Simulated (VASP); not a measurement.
All values below come from PBEsol GGA with spin-orbit coupling, VASP's PBE PAW potentials (set 64) (plane waves; VASP).

Input for VASP

INCAR:
```
SYSTEM=Be5Au
PREC=Accurate; ENCUT=400; LREAL=.FALSE.
LASPH=.TRUE.
EDIFF=1E-6; NELM=100; ALGO=Normal
LMAXMIX=6
ISMEAR=0; SIGMA=0.05
GGA=PS; GGA_COMPAT=.FALSE.
MAGMOM=0 0 0 0 0 0 0 0 0 0 0 0 0 0 0 0 0 0
LSORBIT=.TRUE.
LWAVE=.FALSE.; LCHARG=.FALSE.
```

KPOINTS_OPT:
```
k-points along high-symmetry lines
8
Line-mode
Reciprocal
  0.000000   0.000000   0.000000 ! GAMMA
 -0.500000  -0.500000   0.000000 ! X

 -0.500000  -0.500000   0.000000 ! X
 -0.375000  -0.375000   0.250000 ! U

 -0.375000   0.000000   0.375000 ! K
  0.000000   0.000000   0.000000 ! GAMMA

  0.000000   0.000000   0.000000 ! GAMMA
  0.000000   0.000000   0.500000 ! L

  0.000000   0.000000   0.500000 ! L
 -0.500000  -0.250000   0.250000 ! W

 -0.500000  -0.250000   0.250000 ! W
 -0.500000  -0.500000   0.000000 ! X
```

POSCAR:
```
Be5Au
1
   -0.0000000000     3.0376021170     3.0376021170
    3.0376021170     0.0000000000     3.0376021170
    3.0376021170     3.0376021170     0.0000000000
Be Au
5 1
Direct
  0.2500000000   0.2500000000   0.2500000000
  0.6247733796   0.6247733796   0.6247733796
  0.1256798612   0.6247733796   0.6247733796
  0.6247733796   0.1256798612   0.6247733796
  0.6247733796   0.6247733796   0.1256798612
  1.0000000000   1.0000000000   1.0000000000
```

### KPOINTS
```
K-points
0
G
 8 8 8
```

POTCAR, in this order: Be Au (PBE.64 set). Program: vasp_ncl.

What VASP printed:

**OUTCAR**
```
 ion  position               nearest neighbor table
   1  0.250  0.250  0.250-   6 2.63   6 2.63   6 2.63   6 2.63
   2  0.625  0.625  0.625-   3 2.14   4 2.14   5 2.14   3 2.15   4 2.15   5 2.15   6 2.52   6 2.52
                             6 2.52
   3  0.126  0.625  0.625-   2 2.14   4 2.14   5 2.14   4 2.15   5 2.15   2 2.15   6 2.52   6 2.52
                             6 2.52
   4  0.625  0.126  0.625-   2 2.14   3 2.14   5 2.14   3 2.15   5 2.15   2 2.15   6 2.52   6 2.52
                             6 2.52
   5  0.625  0.625  0.126-   2 2.14   3 2.14   4 2.14   4 2.15   3 2.15   2 2.15   6 2.52   6 2.52
                             6 2.52
   6  0.000  0.000  0.000-   4 2.52   5 2.52   3 2.52   5 2.52   3 2.52   4 2.52   2 2.52   2 2.52
                             2 2.52   3 2.52   4 2.52   5 2.52   1 2.63   1 2.63   1 2.63   1 2.63
  LATTYP: Found a face centered cubic cell.
 ALAT       =     6.0752042340
 Subroutine PRICEL returns:
 Original cell was already a primitive cell.
 Subroutine GETGRP returns: Found 24 space group operations
The static configuration has the point symmetry T_d .
The dynamic configuration has the point symmetry T_d .
The overall configuration has the point symmetry T_d .
 Subroutine INISYM returns: Found 24 space group operations
 Subroutine IBZKPT returns following result:
 Found     43 irreducible k-points:

 Following reciprocal coordinates:
            Coordinates               Weight
  0.000000  0.000000  0.000000      1.000000
  0.125000  0.000000  0.000000      4.000000
 -0.125000  0.000000  0.000000      4.000000
  0.250000  0.000000  0.000000      4.000000
 -0.250000  0.000000  0.000000      4.000000
  0.375000  0.000000  0.000000      4.000000
 -0.375000  0.000000  0.000000      4.000000
  0.500000  0.000000  0.000000      4.000000
  0.125000  0.125000  0.000000      6.000000
  0.250000  0.125000  0.000000     12.000000
 -0.250000 -0.125000  0.000000     12.000000
  0.375000  0.125000  0.000000     12.000000
 -0.375000 -0.125000  0.000000     12.000000
  0.500000  0.125000  0.000000     12.000000
...
```

File OSZICAR:
```
       N       E                     dE             d eps       ncg     rms          rms(c)
DAV:   1     0.592339141003E+02    0.59234E+02   -0.80036E+03  2432   0.109E+03
DAV:   2    -0.259092083725E+02   -0.85143E+02   -0.82053E+02  2812   0.230E+02
DAV:   3    -0.300569886316E+02   -0.41478E+01   -0.40490E+01  3192   0.532E+01
DAV:   4    -0.301230091348E+02   -0.66021E-01   -0.65729E-01  3048   0.653E+00
DAV:   5    -0.301238147384E+02   -0.80560E-03   -0.80509E-03  3060   0.764E-01    0.166E+01
DAV:   6    -0.255949600878E+02    0.45289E+01   -0.41921E+01  2628   0.665E+01    0.151E+01
DAV:   7    -0.250336062769E+02    0.56135E+00   -0.44633E+00  2688   0.241E+01    0.469E+00
DAV:   8    -0.249934012014E+02    0.40205E-01   -0.35450E-01  2840   0.539E+00    0.235E+00
DAV:   9    -0.249809525886E+02    0.12449E-01   -0.69677E-03  3148   0.903E-01    0.713E-01
DAV:  10    -0.249752476916E+02    0.57049E-02   -0.84823E-03  2792   0.108E+00    0.160E-01
DAV:  11    -0.249750572811E+02    0.19041E-03   -0.10516E-03  2828   0.254E-01    0.494E-02
DAV:  12    -0.249750563066E+02    0.97457E-06   -0.14942E-05  3136   0.339E-02    0.245E-02
DAV:  13    -0.249750555905E+02    0.71608E-06   -0.93049E-07  2188   0.101E-02
   1 F= -.24975056E+02 E0= -.24974243E+02  d E =-.162456E-02  mag=    -0.0000     0.0000     0.0000
       N       E                     dE             ncg
       N       E                     dE             ncg
```

OUTCAR:
```
------------------------ aborting loop because EDIFF is reached ----------------------------------------
  FORCE on cell =-STRESS in cart. coord.  units (eV):
  Direction    XX          YY          ZZ          XY          YZ          ZX
  --------------------------------------------------------------------------------------
  Total       -0.1598557     -0.1598557     -0.1598557      0.0000000      0.0000000     -0.0000000
  in kB       -4.5689454     -4.5689454     -4.5689454      0.0000000      0.0000000     -0.0000000
  external PRESSURE =      -4.5689454 kB  Pullay stress =       0.0000000 kB
  volume of cell :       56.06
      direct lattice vectors                 reciprocal lattice vectors
     0.000000000  3.037602117  3.037602117    -0.164603520  0.164603520  0.164603520
     3.037602117  0.000000000  3.037602117     0.164603520 -0.164603520  0.164603520
     3.037602117  3.037602117  0.000000000     0.164603520  0.164603520 -0.164603520
 POSITION                                       TOTAL-FORCE (eV/Angst)
 -----------------------------------------------------------------------------------
      1.51880      1.51880      1.51880        -0.000000     -0.000000      0.000000
      3.79563      3.79563      3.79563         0.003567      0.003567      0.003567
      3.79563      2.27958      2.27958         0.003567     -0.003567     -0.003567
      2.27958      3.79563      2.27958        -0.003567      0.003567     -0.003567
      2.27958      2.27958      3.79563        -0.003567     -0.003567      0.003567
      0.00000      0.00000      0.00000        -0.000000     -0.000000      0.000000
 -----------------------------------------------------------------------------------
    total drift:                               -0.000000     -0.000000     -0.000000
  FREE ENERGIE OF THE ION-ELECTRON SYSTEM (eV)
  ---------------------------------------------------
  free  energy   TOTEN  =       -24.9750555905 eV

  energy  without entropy=      -24.9734310295  energy(sigma->0) =      -24.97424331

 Ion:    1  E_soc:      0.0000015

 Ion:    2  E_soc:     -0.0000014

 Ion:    3  E_soc:     -0.0000014

 Ion:    4  E_soc:     -0.0000014

 Ion:    5  E_soc:     -0.0000014

 Ion:    6  E_soc:     -0.6984817
```
(Selected blocks of OUTCAR.)

The compound is Be5Au in the sg216 structure. It was relaxed first.
